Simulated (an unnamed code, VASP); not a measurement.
## AlAs in two plane-wave programs

Wanted: the spread between two codes on one cell, functional and k mesh. The structure shown is the end of the unnamed-code relaxation below.

Program: the unnamed code. Level of theory: plane waves, with VASP 6.6.1 beside it; PBEsol. Results are calculated unless marked as measured.

## 1. Set-up

The structure is tetragonal, space group I-4m2 (No. 119). The conventional cell has a = 3.892 Å, b = 3.892 Å, c = 5.838 Å, α = 90.00°, β = 90.00°, γ = 90.00°. Nearest to As lie 4 Al at 2.43 Å. Nearest to Al lie 4 As at 2.43 Å. Farther neighbours are not listed.

## 2. The unnamed code: relaxation, PBEsol

The unnamed code runs on its PAW soft_1 files.

This run makes the geometry at which the two programs are then compared.

Contents of input.yaml:

```yaml
crystal:
  lattice:
    - [3.89208038, 0.0, 0.0]
    - [0.0, 3.89208038, 0.0]
    - [0.0, 0.0, 5.776607406]
  atoms:
    - { symbol: As, position: [0.5, 0.0, 0.75] }
    - { symbol: As, position: [0.0, 0.5, 0.25] }
    - { symbol: Al, position: [0.0, 0.0, 0.0] }
    - { symbol: Al, position: [0.5, 0.5, 0.5] }
kpoints:
  mp_grid: { grid: [7, 7, 5] }
scf:
  occupations: { method: fermi_dirac, width: 0.02 }
hamiltonian:
  xc: pbesol
  pseudopotentials: { kind: paw, paw: { folder: soft_1 }, xc_functional: pbe }
basis:
  ecutwfc: 600
output:
  forces: true
  stress: true
  write_density: true
  write_potential: true
  elf: true
  volumetric_format: npy
relax:
  f_tol: 0.005
  max_steps: 70
  cell: { stress_tol: 0.02, p_target: 0, fix: [a, b, alpha, beta, gamma] }
```

Command:

```sh
dft run input.yaml --threads 8 --pin off --max-ram 18432MiB --backend cpu --events-out ev --progress --plain --runs-dir out
```

Numbers of over 12 decimals in the logs are rounded to 6 here.

Output:

```text
Engine: dft, aarch64-unknown-linux-gnu
Pseudopotentials: kind: paw
Pseudopotential: As, paw, valence charge 15, recommended cutoff 420 eV (normal), soft_1/As.paw
Pseudopotential: Al, paw, valence charge 3, recommended cutoff 420 eV (normal), soft_1/Al.paw
Functional definition: PBEsol
  exchange = pbesol_x
  correlation = pbesol_c
Crystal: 4 atoms, lattice volume = 87.506 Å³
Basis set: ecut = 600 eV, 2911 PW (Γ), exchange–correlation on 64×64×96 points (8 copies of the dense FFT grid, shifted against one another)
Bands: 22, of which v1, the nominal top of the filled ones, is band 18 counted from 1 (17 counted from 0)
Symmetry: 16 space group operations
Space group: I-4m2 (ITA 119), of the structure as read, at distance tolerance 4.4e-5 Å
k-points: 30 of 245 (time reversal used)
Non-local potential: As, projectors of the file, l = 0: 2, l = 1: 2, l = 2: 3, l = 3: 1
Non-local potential: Al, projectors of the file, l = 0: 2, l = 1: 2, l = 2: 1
PAW form: soft (Blöchl's): semilocal exchange-correlation on the pseudo side does not see the compensation charge
PAW frozen core: As, regenerated for the run's functional, and the local potential with it (the file was generated under x = pbe(κ = 0.804, μ = 0.219515), c = pbe(β = 0.066725))
PAW frozen core: Al, regenerated for the run's functional, and the local potential with it (the file was generated under x = pbe(κ = 0.804, μ = 0.219515), c = pbe(β = 0.066725))
PAW one-centre angular grid: As, 590 points (default); XC on 64 Gauss nodes
PAW one-centre angular grid: Al, 110 points (default); XC on 64 Gauss nodes
Initial density: superposition of atomic densities (chi_scale 0.1, normalization cell, long waves kept (reshape's long-wave potential 0.00 eV rms))
Initial wavefunctions: pseudopotential atomic-orbital guess
Functional: x = pbesol(κ = 0.804, μ = 0.123457), c = pbesol(β = 0.046)
SCF iter   1: F=—  HF=-10677.227782 eV  |F-HF|=—  |Δ(HF+E_count)|=         —  Δρ=3.80e-2  dr2=1.39e0  ethr=3.10e-3  ⟨swp⟩=6.7  Hψ=3293  notcnv=0
preconditioner: auto → Resta (q_TF=auto, 2.353 Å⁻¹)  ε∞=4.3  [insulator: Δε(μ)=1.687 eV  Ē_g=8.755 eV  σ=0.020 eV  W_gap=1.00  n_scr=20 (ndim 8)  ℏωp=15.9 eV  f_vac=0.000  D(μ)=0.00/eV (n_scr^D=0)  ε∞_Penn≈4.3]
SCF iter   2: F=—  HF=-10676.960535 eV  |F-HF|=—  |Δ(HF+E_count)|=   2.67e-1  Δρ=2.22e-2  dr2=4.51e-1  ethr=3.10e-3  ⟨swp⟩=1.5  Hψ=924  notcnv=0
SCF iter   3: F=—  HF=-10676.843301 eV  |F-HF|=—  |Δ(HF+E_count)|=   1.17e-1  Δρ=2.78e-3  dr2=8.11e-3  ethr=1.25e-3  ⟨swp⟩=3.0  Hψ=1320  notcnv=0
SCF iter   4: F=—  HF=-10676.835480 eV  |F-HF|=—  |Δ(HF+E_count)|=   7.82e-3  Δρ=1.63e-3  dr2=2.26e-3  ethr=2.25e-5  ⟨swp⟩=2.6  Hψ=1362  notcnv=0
SCF iter   5: F=—  HF=-10676.836774 eV  |F-HF|=—  |Δ(HF+E_count)|=   1.29e-3  Δρ=2.87e-4  dr2=1.03e-4  ethr=6.27e-6  ⟨swp⟩=2.0  Hψ=957  notcnv=0
SCF iter   6: F=—  HF=-10676.836854 eV  |F-HF|=—  |Δ(HF+E_count)|=   8.03e-5  Δρ=6.61e-5  dr2=3.27e-6  ethr=2.85e-7  ⟨swp⟩=2.0  Hψ=1200  notcnv=0
SCF iter   7: F=—  HF=-10676.836861 eV  |F-HF|=—  |Δ(HF+E_count)|=   6.23e-6  Δρ=6.49e-6  dr2=3.91e-8  ethr=2.78e-10  ⟨swp⟩=6.3  Hψ=4066  notcnv=0
SCF iter   8: F=-10676.836861 eV  HF=-10676.836861 eV  |F-HF|=2.01e-9  |Δ(HF+E_count)|=   3.20e-8  Δρ=1.55e-6  dr2=3.53e-9  ethr=1.09e-10  ⟨swp⟩=4.9  Hψ=3480  notcnv=0
SCF 1 converged in 8 iterations: F = -10676.836861 eV  dr2 = 3.53e-9
  greatest PAW one-centre occupation: 0.999 electrons in one spin orbital (limit 2), on the As atom at site 1 (counted from 0), in its partial waves of l = 2
relax step   1: F+E_penalty+E_count = -10676.83686068 eV  Δ(F+E_penalty+E_count) = +0.000e0 eV  max|allowed force component| = 3.177e-17 eV/Å  Δτ_max = 0.0000 Å  P = +3.336 GPa  Ω = 87.506 Å³  fix = [a, b, alpha, beta, gamma]  reactions: a +4.297, b +4.297 GPa  (8 SCF iters, dr2 threshold 1.00e-7 eV, accepted)
[...]
relax step   2: F+E_penalty+E_count = -10676.84095304 eV  Δ(F+E_penalty+E_count) = -4.092e-3 eV  max|allowed force component| = 1.773e-17 eV/Å  Δτ_max = 0.0000 Å  P = +2.464 GPa  Ω = 88.382 Å³  energy of the carried Pulay correction = -9.165e-6 eV  fix = [a, b, alpha, beta, gamma]  reactions: a +3.652, b +3.652 GPa  (5 SCF iters, dr2 threshold 4.00e-7 eV, accepted)
[...]
relax step   3: F+E_penalty+E_count = -10676.84096899 eV  Δ(F+E_penalty+E_count) = -1.595e-5 eV  max|allowed force component| = 3.708e-17 eV/Å  Δτ_max = 0.0000 Å  P = +2.407 GPa  Ω = 88.441 Å³  energy of the carried Pulay correction = -9.777e-6 eV  fix = [a, b, alpha, beta, gamma]  reactions: a +3.611, b +3.611 GPa  (4 SCF iters, dr2 threshold 1.98e-8 eV, accepted)
[...]
relax step   4: F+E_penalty+E_count = -10676.84097975 eV  Δ(F+E_penalty+E_count) = -1.076e-5 eV  max|allowed force component| = 5.177e-17 eV/Å  Δτ_max = 0.0000 Å  P = +2.408 GPa  Ω = 88.441 Å³  fix = [a, b, alpha, beta, gamma]  reactions: a +3.611, b +3.611 GPa  stress off target by 1.31e-3 GPa on what of the cell is left free  SCF on the basis re-selected at this cell (its energy is not comparable with the rows above)  (5 SCF iters)
basis re-selected at this cell: Δ(F+E_penalty+E_count) = -1.076e-5 eV, ΔP = +0.000 GPa vs the last step (what re-selecting the basis moved, of the pressure what is left beyond the Pulay correction that the steps carried, after the strain that the cell walked since its last selection, with what the two solves' SCF thresholds leave and, on support functions, any second-order correction that the steps lacked; it is no m [...]
SCF converged after 5 iterations
Free energy (F): -10676.840980 eV
Harris-Foulkes:  -10676.840980 eV  (|F-HF|=1.09e-11)
Internal energy: -10676.840980 eV  (E = F + TS)
E sigma→0 (E₀):  -10676.840980 eV
Fermi energy:    7.005902 eV
--- Per-component energies (eV) ---
  E_band       = -537.468258
  E_kinetic    = 243.114572
  E_local      = -4722.301588  (includes V_loc(G=0)·N_el)
  E_nonlocal   = -763.209615
  E_hartree    = 2573.199706
  E_xc         = -215.536617
  E_vxc        = -207.197787  (∫ρ·V_xc dr)
  E_paw        = -4856.292621  (= ΣΔE_a)
  E_vpaw       = -234.273286  (= ΣTr[D̂ρ^β])
  E_aug_tail   = 0.000029  (compensation charges beyond the density's cutoff)
  E_ewald      = -2937.785985
  E_core_change = 1.971139  (= ΣΔE_core)
  E_smearing   = -0.000000  (= −TS)
  E_closure    = -0.000000  (closes the sum)
  Σ components = -10676.840980   (vs F -10676.840980, Δ=0.00e0)
--- Forces (eV/Å), atoms counted from 1 ---
  atom   1  As    -0.00000000    -0.00000000     0.00000000
  atom   2  As    -0.00000000    -0.00000000     0.00000000
  atom   3  Al    -0.00000000     0.00000000    -0.00000000
  atom   4  Al    -0.00000000     0.00000000    -0.00000000
  max |Σ_I F_I| component: 1.47e-16 eV/Å
--- Stress (GPa, compression-positive) ---
        3.610777       0.000000      -0.000000
        0.000000       3.610777       0.000000
        0.000000       0.000000       0.001314
  P = ⅓ Tr σ = 2.4076 GPa (24.076 kbar)
--- Band table (eV; the first three rows and the last of 30) ---
  k-point 0: bands = [... 14 lower, 4.3413, 6.0806, 6.4018, 6.4018, 7.7898, 8.4249, 8.8907, 10.5982]
  k-point 1: bands = [... 14 lower, 4.4730, 5.1030, 6.0775, 6.0775, 8.0044, 9.0920, 9.4456, 10.2620]
  k-point 2: bands = [... 14 lower, 4.8554, 4.8554, 5.4385, 5.4385, 8.5942, 9.4077, 9.7002, 10.4027]
  k-point 29: bands = [... 14 lower, 2.8072, 3.0516, 3.7437, 3.9165, 9.1735, 9.7287, 10.7776, 11.3245]
--- Relaxed structure (3 steps of the walk, 3 accepted, 1 SCFs on fresh bases) ---
  F+E_penalty+E_count = -10676.84097975 eV   max|allowed force component| = 5.177e-17 eV/Å   (the final SCF, on the basis selected at the relaxed cell)
  cell:  # Å, volume = 88.4410 Å³
    - [3.89208038, 0.0, 0]
    - [0.0, 3.89208038, 0]
    - [0, 0, 5.838352]
  atoms:
    - { symbol: As, position: [0.500000, 0, 0.750000] }
    - { symbol: As, position: [0, 0.500000, 0.25] }
    - { symbol: Al, position: [0, 0, 0] }
    - { symbol: Al, position: [0.500000, 0.500000, 0.5] }
```

Together with a second run for the bands (not shown), it took 8.1 s on 8 threads of Arm Neoverse V1, shared host.

Reading the cycles: dr2 is the Hartree energy of the density residual (eV), the measure of convergence; HF is the Harris–Foulkes estimate of the energy, which meets the free energy F at convergence.

## 3. VASP: single point, PBEsol, pair 1

The same cell, functional, mesh and smearing now go to VASP, with its own data sets.

Lines of VASP's logs that name or quote its potential files are left out.

Contents of INCAR:

```
SYSTEM = AlAs
PREC = Accurate
ENCUT = 500
EDIFF = 1E-06
NELM = 120
ISMEAR = -1
SIGMA = 0.02
LREAL = .FALSE.
ALGO = Normal
GGA = PS
NBANDS = 14
LORBIT = 11
LWAVE = .FALSE.
LCHARG = .FALSE.
ISIF = 2
LASPH = .TRUE.
GGA_COMPAT = .FALSE.
EFERMI = MIDGAP
KPAR = 2
```

Contents of POSCAR:

```
AlAs
1.0
    3.8920803800      0.0000000000      0.0000000000
    0.0000000000      3.8920803800      0.0000000000
    0.0000000000      0.0000000000      5.8383517572
As Al
2 2
Direct
    0.5000000000      0.0000000000      0.7500000000
    0.0000000000      0.5000000000      0.2500000000
    0.0000000000      0.0000000000      0.0000000000
    0.5000000000      0.5000000000      0.5000000000
```

Contents of KPOINTS:

```
Automatic mesh
0
Gamma
7 7 5
0 0 0
```

PAW data sets: As and Al (PBE family, release 64).

Command:

```sh
mpirun -np 2 vasp_std
```

Output:

```text
[banner, memory and clock lines left out]
running    2 mpi-ranks, on    1 nodes
 distrk:  each k-point on    1 cores,    2 groups
 distr:  one band on    1 cores,    1 groups

 POSCAR found type information on POSCAR AsAl
 POSCAR found :  2 types and       4 ions
|                                                                             |
|               ----> ADVICE to this user running VASP <----                  |
|                                                                             |
|     You enforced a specific xc type in the INCAR file but a different       |
|     [... a line on the potential file left out ...]
|     I HOPE YOU KNOW WHAT YOU ARE DOING!                                     |
|                                                                             |

 LDA part: xc-table for (Slater+PW92), standard interpolation
 POSCAR, INCAR and KPOINTS ok, starting setup
 FFT: planning ... GRIDC
 FFT: planning ... GRID_SOFT
 FFT: planning ... GRID
 WAVECAR not read
 entering main loop
       N       E                     dE             d eps       ncg     rms          rms(c)
DAV:   1     0.393800828226E+02    0.39380E+02   -0.55373E+03   840   0.864E+02
DAV:   2    -0.172351548935E+02   -0.56615E+02   -0.51981E+02  1136   0.131E+02
DAV:   3    -0.205777575540E+02   -0.33426E+01   -0.33250E+01  1122   0.331E+01
DAV:   4    -0.206166508502E+02   -0.38893E-01   -0.38888E-01   942   0.438E+00
DAV:   5    -0.206173853551E+02   -0.73450E-03   -0.73438E-03  1216   0.616E-01    0.474E+00
DAV:   6    -0.201674389127E+02    0.44995E+00   -0.51870E-01   942   0.334E+00    0.270E+00
DAV:   7    -0.200673670078E+02    0.10007E+00   -0.28695E-01  1056   0.250E+00    0.867E-01
DAV:   8    -0.200639077762E+02    0.34592E-02   -0.15419E-02   894   0.716E-01    0.132E-01
DAV:   9    -0.200640151472E+02   -0.10737E-03   -0.57831E-04  1050   0.157E-01    0.557E-02
DAV:  10    -0.200640784292E+02   -0.63282E-04   -0.81887E-05   986   0.570E-02    0.847E-03
DAV:  11    -0.200640792066E+02   -0.77741E-06   -0.83779E-06  1052   0.165E-02
   1 F= -.20064079E+02 E0= -.20064079E+02  d E =-.390499E-14
```

Parts of OUTCAR (step 3):

```text
ion  position               nearest neighbor table
   1  0.500  0.000  0.750-   3 2.43   4 2.43   4 2.43   3 2.43
   2  0.000  0.500  0.250-   3 2.43   4 2.43   3 2.43   4 2.43
   3  0.000  0.000  0.000-   1 2.43   2 2.43   2 2.43   1 2.43
   4  0.500  0.500  0.500-   1 2.43   2 2.43   1 2.43   2 2.43

  LATTYP: Found a simple tetragonal cell.
 ALAT       =     3.8920803800
 C/A-ratio  =     1.5000593994

 Subroutine GETGRP returns: Found  8 space group operations
 (whereof  8 operations were pure point group operations)

The static configuration has the point symmetry D_2d.

 Found     30 irreducible k-points:

   k-points           NKPTS =     30   k-points in BZ     NKDIM =     30   number of bands    NBANDS=     14

   dimension x,y,z NGX =    28 NGY =   28 NGZ =   48
   dimension x,y,z NGXF=    56 NGYF=   56 NGZF=   96

   ENCUT  =  500.0 eV  36.75 Ry    6.06 a.u.   7.10  7.10 10.64*2*pi/ulx,y,z

   NELECT =      16.0000    total number of electrons

 k-points in reciprocal lattice and weights: Automatic mesh
   0.00000000  0.00000000  0.00000000       0.004
   0.14285714  0.00000000  0.00000000       0.016
   0.28571429  0.00000000  0.00000000       0.016
   0.42857143  0.00000000  0.00000000       0.016
   0.14285714  0.14285714  0.00000000       0.016
   0.28571429  0.14285714  0.00000000       0.033
   0.42857143  0.14285714  0.00000000       0.033
   0.28571429  0.28571429  0.00000000       0.016
   0.42857143  0.28571429  0.00000000       0.033
[...]
0.42857143  0.28571429  0.40000000       0.065
   0.42857143  0.42857143  0.40000000       0.033

 average (electrostatic) potential at core
       1 -49.1898       2 -49.1898       3 -75.6959       4 -75.6959

 E-fermi :   4.7305

 k-point     1 :       0.0000    0.0000    0.0000
  band No.  band energies     occupation
    ...
      4       2.0628      2.00000
      5       2.0628      2.00000
      6       3.8102      2.00000
      7       4.1320      2.00000
      8       4.1320      2.00000
      9       5.5082      0.00000
     10       6.1705      0.00000
     11       6.6090      0.00000
     12       8.3163      0.00000
     13       8.3163      0.00000
    ...

 k-point     2 :       0.1429    0.0000    0.0000
  band No.  band energies     occupation
    ...
      4       1.2390      2.00000
      5       2.1944      2.00000
      6       2.8427      2.00000
      7       3.4390      2.00000
      8       4.1138      2.00000
      9       6.0118      0.00000
     10       7.0325      0.00000
     11       7.6438      0.00000
     12       8.1853      0.00000
     13       8.4584      0.00000
    ...

 k-point     3 :       0.2857    0.0000    0.0000
  band No.  band energies     occupation
    ...
      4       0.3270      2.00000
      5       1.1153      2.00000
      6       2.4806      2.00000
      7       2.5661      2.00000
      8       3.9877      2.00000
      9       6.6098      0.00000
     10       7.7698      0.00000
     11       8.3388      0.00000
     12       8.8758      0.00000
     13       9.9107      0.00000
    ...

  Total        2.1766116      2.1766116      0.1957944      0.0000000      0.0000000     -0.0000000
  in kB       39.4309890     39.4309890      3.5469660      0.0000000      0.0000000     -0.0000000
  external PRESSURE =      27.4696480 kB  Pullay stress =       0.0000000 kB

  energy-cutoff  :      500.00
  volume of cell :       88.44
      direct lattice vectors                 reciprocal lattice vectors
     3.892080380  0.000000000  0.000000000     0.256932001  0.000000000  0.000000000
     0.000000000  3.892080380  0.000000000     0.000000000  0.256932001  0.000000000
     0.000000000  0.000000000  5.838351757     0.000000000  0.000000000  0.171281218

 POSITION                                       TOTAL-FORCE (eV/Angst)
 -----------------------------------------------------------------------------------
      1.94604      0.00000      4.37876        -0.000000     -0.000000      0.000000
      0.00000      1.94604      1.45959        -0.000000      0.000000     -0.000000
      0.00000      0.00000      0.00000         0.000000      0.000000      0.000000
      1.94604      1.94604      2.91918         0.000000      0.000000      0.000000
 -----------------------------------------------------------------------------------
    total drift:                                0.000000      0.000000     -0.000000

  FREE ENERGIE OF THE ION-ELECTRON SYSTEM (eV)
  ---------------------------------------------------
  free  energy   TOTEN  =       -20.0640792066 eV

  energy  without entropy=      -20.0640792066  energy(sigma->0) =      -20.06407921

 total charge
# of ion       s       p       d       tot
------------------------------------------
    1        1.197   1.702   0.026   2.924
    2        1.197   1.702   0.026   2.924
    3        0.404   0.377   0.000   0.781
    4        0.404   0.377   0.000   0.781
--------------------------------------------------
tot          3.200   4.157   0.051   7.409

[... 3 further parts left out ...]
```

The run ends at a pressure of 2.75 GPa.

## 4. Comparison

Known differences besides the potentials themselves: the data sets hold 36 valence electrons in the unnamed code (on its PAW soft_1 files) and 16 in VASP; the cutoff is 600 eV in the unnamed code and 500 eV in VASP; the unnamed code makes its cores anew for this functional, VASP keeps those of its PBE data sets; the unnamed code's pressure holds a Pulay correction, VASP's none. Total energies have different zeros and are not compared.

The two programs side by side:

```
              quantity  unnamed  VASP  difference
        pressure (GPa)    2.41   2.75       -0.34
gap on the k mesh (eV)   1.210  1.197      +0.013
```

A gap on the mesh is an upper bound, since the band edges may lie between its points.

## 5. The unnamed code: relaxation, PBEsol

This run makes the geometry at which the two programs are then compared. The cell compared in this pair holds 89.44 Å³, against 88.44 Å³ for the pair before.

The structure compared here is the end of the unnamed-code relaxation.

input.yaml, the sections that differ from step 2:

```yaml
crystal:
  lattice:
    - [3.93220492, 0.0, 0.0]
    - [0.0, 3.93220492, 0.0]
    - [0.0, 0.0, 5.742560604]
  atoms:
    - { symbol: As, position: [0.5, 0.0, 0.75] }
    - { symbol: As, position: [0.0, 0.5, 0.25] }
    - { symbol: Al, position: [0.0, 0.0, 0.0] }
    - { symbol: Al, position: [0.5, 0.5, 0.5] }
output:
  forces: true
  stress: true
# kpoints, scf, hamiltonian, basis, relax: as in step 2
```

Command:

```sh
dft run input.yaml --threads 8 --pin off --max-ram 18432MiB --backend cpu --events-out ev --progress --plain --runs-dir out
```

Output:

```text
[...]
Crystal: 4 atoms, lattice volume = 88.793 Å³
Basis set: ecut = 600 eV, 2919 PW (Γ), exchange–correlation on 64×64×96 points (8 copies of the dense FFT grid, shifted against one another)
Bands: 22, of which v1, the nominal top of the filled ones, is band 18 counted from 1 (17 counted from 0)
Symmetry: 16 space group operations
[...]
k-points: 30 of 245 (time reversal used)
[...]
P = ⅓ Tr σ = 1.5603 GPa (15.603 kbar)
--- Relaxed structure (3 steps of the walk, 3 accepted, 1 SCFs on fresh bases) ---
[...]
cell:  # Å, volume = 89.4389 Å³
    - [3.93220492, 0.0, 0]
    - [0.0, 3.93220492, 0]
    - [0, 0, 5.784346]
  atoms:
    - { symbol: As, position: [0.500000, 0, 0.750000] }
    - { symbol: As, position: [0, 0.500000, 0.250000] }
    - { symbol: Al, position: [0, 0, 0] }
    - { symbol: Al, position: [0.500000, 0.500000, 0.500000] }
[key lines of the parts left out:]
SCF converged after 5 iterations
Free energy (F): -10676.874778 eV
Fermi energy:    6.882835 eV
```

Together with a second run for the bands (not shown), it took 7.9 s on 8 threads of Arm Neoverse V1, shared host.

(Part 1 of 2 ends here.)

[Lines on the potential files, build, host, timing and source positions are cut from VASP's logs without a mark.]

[Logs are printed without paths, hosts, clocks, repeated set-up lines and the standing remarks that a program may print on its own settings, such as how far it seeks lower states.]

[Hosts, paths, dates, database ids (printed as entryN), source tags and the programs' standing remarks are cut or masked in the printed files.]

[VASP runs that did not converge can be left out without a line of their own.]
